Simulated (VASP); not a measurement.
Level of theory: PBE GGA, VASP's PBE PAW potentials (set 64) (plane waves; VASP).

A VASP calculation is set up with these files.

**INCAR**
```
# general
SYSTEM  =  Mg
PREC    =  Accurate
ENCUT   =  480   # plane-wave cut-off (eV)
LREAL   =  .FALSE.   # projection in real space or not
LASPH   =  .TRUE.   # aspherical one-centre terms

# electronic loop
EDIFF   =  1E-6   # SCF stop (eV)
NELM    =  100   # most electronic steps
ALGO    =  Normal   # blocked Davidson

# smearing
ISMEAR  =  1
SIGMA   =  0.1   # width (eV)

# functional
GGA     =  PE

# ions
IBRION  =  2
NSW     =  60
ISIF    =  3   # ions, shape and volume
EDIFFG  =  -0.01   # ionic stop

# output
LWAVE   =  .FALSE.
LCHARG  =  .FALSE.
```

KPOINTS:
```
Automatic mesh
0
Gamma
12 12 7
0 0 0
```

File POSCAR:
```
Mg
1.0
  1.6050000000  -2.7799420000   0.0000000000
  1.6050000000   2.7799420000   0.0000000000
  0.0000000000   0.0000000000   5.2100000000
Mg
2
direct
  0.3333330000   0.6666670000   0.2500000000
  0.6666670000   0.3333330000   0.7500000000
```

POTCAR, in this order: Mg (PBE.64 set). Program: vasp_std.

Output

File OSZICAR:
```
       N       E                     dE             d eps       ncg     rms          rms(c)
DAV:   1    -0.161712436743E+00   -0.16171E+00   -0.12383E+03   912   0.444E+02
DAV:   2    -0.300497980835E+01   -0.28433E+01   -0.26201E+01  1206   0.277E+01
DAV:   3    -0.302408646332E+01   -0.19107E-01   -0.18844E-01  1326   0.315E+00
DAV:   4    -0.302414085615E+01   -0.54393E-04   -0.54390E-04  1278   0.141E-01
DAV:   5    -0.302414109154E+01   -0.23539E-06   -0.23583E-06  1302   0.720E-03    0.967E-01
DAV:   6    -0.301817604573E+01    0.59650E-02   -0.64942E-04  1086   0.292E-01    0.620E-01
DAV:   7    -0.301066762411E+01    0.75084E-02   -0.25413E-03   984   0.506E-01    0.347E-02
DAV:   8    -0.301068077703E+01   -0.13153E-04   -0.14126E-05  1464   0.334E-02    0.777E-03
DAV:   9    -0.301067920610E+01    0.15709E-05   -0.12877E-06  1086   0.797E-03    0.637E-04
DAV:  10    -0.301067896276E+01    0.24334E-06   -0.54691E-09   702   0.687E-04
   1 F= -.30106790E+01 E0= -.30104164E+01  d E =-.301068E+01
       N       E                     dE             d eps       ncg     rms          rms(c)
DAV:   1    -0.301349799968E+01   -0.28188E-02   -0.93503E-03  1242   0.591E-01    0.339E-02
DAV:   2    -0.301348597882E+01    0.12021E-04   -0.33456E-05  1074   0.405E-02    0.217E-02
DAV:   3    -0.301347659841E+01    0.93804E-05   -0.43160E-06  1194   0.146E-02    0.794E-04
DAV:   4    -0.301347645097E+01    0.14744E-06   -0.42010E-08   588   0.167E-03
   2 F= -.30134765E+01 E0= -.30134602E+01  d E =-.279749E-02
       N       E                     dE             d eps       ncg     rms          rms(c)
DAV:   1    -0.301406618029E+01   -0.58958E-03   -0.40693E-03  1224   0.393E-01    0.195E-02
DAV:   2    -0.301406307119E+01    0.31091E-05   -0.14467E-05  1074   0.267E-02    0.125E-02
DAV:   3    -0.301406104982E+01    0.20214E-05   -0.10385E-06  1068   0.830E-03    0.476E-04
DAV:   4    -0.301406093651E+01    0.11331E-06   -0.15246E-08   576   0.985E-04
   3 F= -.30140609E+01 E0= -.30141954E+01  d E =-.338197E-02
       N       E                     dE             d eps       ncg     rms          rms(c)
DAV:   1    -0.301435660967E+01   -0.29556E-03   -0.13195E-03  1272   0.199E-01    0.115E-02
DAV:   2    -0.301435532262E+01    0.12870E-05   -0.64652E-06  1038   0.196E-02    0.732E-03
DAV:   3    -0.301435382123E+01    0.15014E-05   -0.13018E-06   840   0.595E-03    0.203E-04
DAV:   4    -0.301435382711E+01   -0.58784E-08   -0.31424E-08   540   0.137E-03
   4 F= -.30143538E+01 E0= -.30145430E+01  d E =-.292891E-03
       N       E                     dE             d eps       ncg     rms          rms(c)
DAV:   1    -0.301440007998E+01   -0.46259E-04   -0.46815E-04  1272   0.119E-01    0.809E-03
DAV:   2    -0.301439930023E+01    0.77975E-06   -0.23539E-06  1020   0.118E-02
   5 F= -.30143993E+01 E0= -.30146019E+01  d E =-.338364E-03
```

File OUTCAR:
```
------------------------ aborting loop because EDIFF is reached ----------------------------------------
  FORCE on cell =-STRESS in cart. coord.  units (eV):
  Direction    XX          YY          ZZ          XY          YZ          ZX
  --------------------------------------------------------------------------------------
  Total        0.0124717      0.0124717      0.0175550      0.0000000     -0.0000000      0.0000000
  in kB        0.4378255      0.4378257      0.6162757      0.0000000     -0.0000000      0.0000000
  external PRESSURE =       0.4973090 kB  Pullay stress =       0.0000000 kB
  volume of cell :       45.64
      direct lattice vectors                 reciprocal lattice vectors
     1.605148217 -2.780198719  0.000000000     0.311497714 -0.179843260  0.000000000
     1.605148217  2.780198719  0.000000000     0.311497714  0.179843260  0.000000000
    -0.000000000 -0.000000000  5.113459139    -0.000000000 -0.000000000  0.195562333
 POSITION                                       TOTAL-FORCE (eV/Angst)
 -----------------------------------------------------------------------------------
      1.60515      0.92673      1.27836         0.000000      0.000000     -0.000000
      1.60515     -0.92673      3.83509        -0.000000     -0.000000      0.000000
 -----------------------------------------------------------------------------------
    total drift:                                0.000001     -0.000006      0.000001
  FREE ENERGIE OF THE ION-ELECTRON SYSTEM (eV)
  ---------------------------------------------------
  free  energy   TOTEN  =        -3.0143993002 eV

  energy  without entropy=       -3.0150069853  energy(sigma->0) =       -3.01460186

 reached required accuracy - stopping structural energy minimisation
```
(Selected blocks of OUTCAR.)

File CONTCAR:
```
Mg
   1.00000000000000
     1.6051482167512814   -2.7801987190362198    0.0000000000000000
     1.6051482167512814    2.7801987190362198    0.0000000000000000
    -0.0000000000000000   -0.0000000000000000    5.1134591388080555
  Mg
     2
Direct
     0.3333330000000032    0.6666669999999968    0.2500000000000000
     0.6666669999999968    0.3333330000000032    0.7500000000000000
```

### OUTCAR
```
 val. band max:        2.5554606838   @ k =   0.1667   0.1667   0.0000

 cond. band min:       2.6792960899   @ k =   0.2500   0.0833   0.0000


 Fermi energy:         2.5648813170

 k-point     1 :       0.0000    0.0000    0.0000
  band No.  band energies     occupation
      1      -4.2927      2.00000
      2       1.0712      2.00000
      3       1.6032      2.00000
      4      13.4376      0.00000
      5      13.4377      0.00000
      6      13.5170      0.00000

 k-point     2 :       0.0833    0.0000    0.0000
  band No.  band energies     occupation
      1      -4.1572      2.00000
      2       1.1948      2.00000
      3       1.7344      2.00000
      4      11.1773      0.00000
      5      12.2260      0.00000
      6      13.0743      0.00000

 k-point     3 :       0.1667    0.0000    0.0000
  band No.  band energies     occupation
      1      -3.7519      2.00000
      2       1.5655      2.00000
      3       2.1227      2.00000
      4       8.6741      0.00000
      5      11.2012      0.00000
      6      11.8788      0.00000

 k-point     4 :       0.2500    0.0000    0.0000
  band No.  band energies     occupation
      1      -3.0801      2.00000
      2       2.1840      2.00000
      3       2.7412     -0.03176
      4       6.3649      0.00000
      5      10.4055      0.00000
      6      10.6284      0.00000

 k-point     5 :       0.3333    0.0000    0.0000
  band No.  band energies     occupation
      1      -2.1475      2.00000
      2       3.0509     -0.00000
      3       3.3231     -0.00000
      4       4.5465     -0.00000
      5       9.0434      0.00000
      6       9.2388      0.00000

 k-point     6 :       0.4167    0.0000    0.0000
  band No.  band energies     occupation
      1      -0.9623      2.00000
      2       2.0853      2.00000
      3       4.1643     -0.00000
      4       4.9943      0.00000
      5       7.1788      0.00000
      6       7.7400      0.00000
...
```

The compound is Mg in the hcp structure. This run relaxes it on one k-mesh with one smearing width. The axis ratio of Mg is sensitive to both, so the shortening of c seen here shouldn't be taken as converged. Mg is a metal: the band edges printed are only the highest filled and lowest empty levels on the mesh, not a gap. Symmetry was kept, so distortions that lower it aren't found.
